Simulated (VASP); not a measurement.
These are PBE GGA, VASP's PBE PAW potentials (set 64) (plane waves; VASP 6.6.1) values and carry that method's errors.

A VASP calculation is set up with these files.

KPOINTS:
```
k-points along high-symmetry lines
15
Line-mode
Reciprocal
  0.000000   0.000000   0.000000 ! GAMMA
  0.500000   0.000000   0.500000 ! X

  0.500000   0.000000   0.500000 ! X
  0.625000   0.250000   0.625000 ! U

  0.375000   0.375000   0.750000 ! K
  0.000000   0.000000   0.000000 ! GAMMA

  0.000000   0.000000   0.000000 ! GAMMA
  0.500000   0.500000   0.500000 ! L

  0.500000   0.500000   0.500000 ! L
  0.500000   0.250000   0.750000 ! W

  0.500000   0.250000   0.750000 ! W
  0.500000   0.000000   0.500000 ! X
```

**INCAR**
```
! general
SYSTEM  = SrTe
PREC    = Accurate
ENCUT   = 520
LREAL   = .False.
LASPH   = .True.
ICHARG  = 11

! electronic loop
EDIFF   = 1E-6
NELM    = 100
ALGO    = Normal
LMAXMIX = 4

! smearing
ISMEAR  = 0
SIGMA   = 0.05

! functional
GGA     = PE

! output
LWAVE   = .False.
LCHARG  = .False.
```

File POSCAR:
```
SrTe
1
    0.0000000000     3.3624602351     3.3624602351
    3.3624602351     0.0000000000     3.3624602351
    3.3624602351     3.3624602351     0.0000000000
Sr Te
1 1
Direct
  0.0000000000   0.0000000000   0.0000000000
  0.5000000000   0.5000000000   0.5000000000
```

POTCAR, in this order: Sr_sv Te (PBE.64 set). Program: vasp_std. Read from the step before: CHGCAR.

The resulting files:

**OSZICAR**
```
       N       E                     dE             d eps       ncg     rms          rms(c)
DAV:   1     0.733178818816E+02    0.73318E+02   -0.69751E+03  2160   0.115E+03
DAV:   2    -0.218569199462E+01   -0.75504E+02   -0.70724E+02  2576   0.204E+02
DAV:   3    -0.697793312720E+01   -0.47922E+01   -0.47128E+01  3204   0.457E+01
DAV:   4    -0.717904372761E+01   -0.20111E+00   -0.20082E+00  3264   0.849E+00
DAV:   5    -0.718183280189E+01   -0.27891E-02   -0.27888E-02  2908   0.103E+00
DAV:   6    -0.718188703597E+01   -0.54234E-04   -0.54231E-04  3032   0.123E-01
DAV:   7    -0.718188770353E+01   -0.66756E-06   -0.66754E-06  2916   0.156E-02
   1 F= -.71818877E+01 E0= -.71818877E+01  d E =-.552325E-22
```

File OUTCAR:
```
 val. band max:        2.6495674616   @ k =   0.0000   0.0000   0.0000

 cond. band min:       4.4163386763   @ k =   0.5000   0.0000   0.5000



 k-point     1 :       0.0000    0.0000    0.0000
  band No.  band energies     occupation
      1     -32.1071      2.00000
      2     -14.0911      2.00000
      3     -14.0911      2.00000
      4     -14.0911      2.00000
      5      -7.2415      2.00000
      6       2.6496      2.00000
      7       2.6496      2.00000
      8       2.6496      2.00000
      9       5.3768      0.00000
     10       5.9446      0.00000
     11       5.9447      0.00000
     12       5.9450      0.00000

 k-point     2 :       0.0357    0.0000    0.0357
  band No.  band energies     occupation
      1     -32.1070      2.00000
      2     -14.0924      2.00000
      3     -14.0914      2.00000
      4     -14.0914      2.00000
      5      -7.2327      2.00000
      6       2.5449      2.00000
      7       2.6315      2.00000
      8       2.6315      2.00000
      9       5.4614      0.00000
     10       5.9127      0.00000
     11       5.9914      0.00000
     12       5.9914      0.00000

 k-point     3 :       0.0714    0.0000    0.0714
  band No.  band energies     occupation
      1     -32.1068      2.00000
      2     -14.0962      2.00000
      3     -14.0925      2.00000
      4     -14.0925      2.00000
      5      -7.2070      2.00000
      6       2.2828      2.00000
      7       2.5810      2.00000
      8       2.5810      2.00000
      9       5.6461      0.00000
     10       5.8228      0.00000
     11       6.1272      0.00000
     12       6.1272      0.00000

 k-point     4 :       0.1071    0.0000    0.1071
  band No.  band energies     occupation
      1     -32.1065      2.00000
      2     -14.1022      2.00000
      3     -14.0943      2.00000
      4     -14.0943      2.00000
      5      -7.1669      2.00000
      6       1.9535      2.00000
      7       2.5072      2.00000
...
```

The density is held fixed in this step, so its total energy and stress have no physical meaning. Unless said otherwise, spin-orbit coupling is left out, though it shifts the bands of the heavy elements here.

The compound is SrTe in the rock salt structure. It was relaxed first.
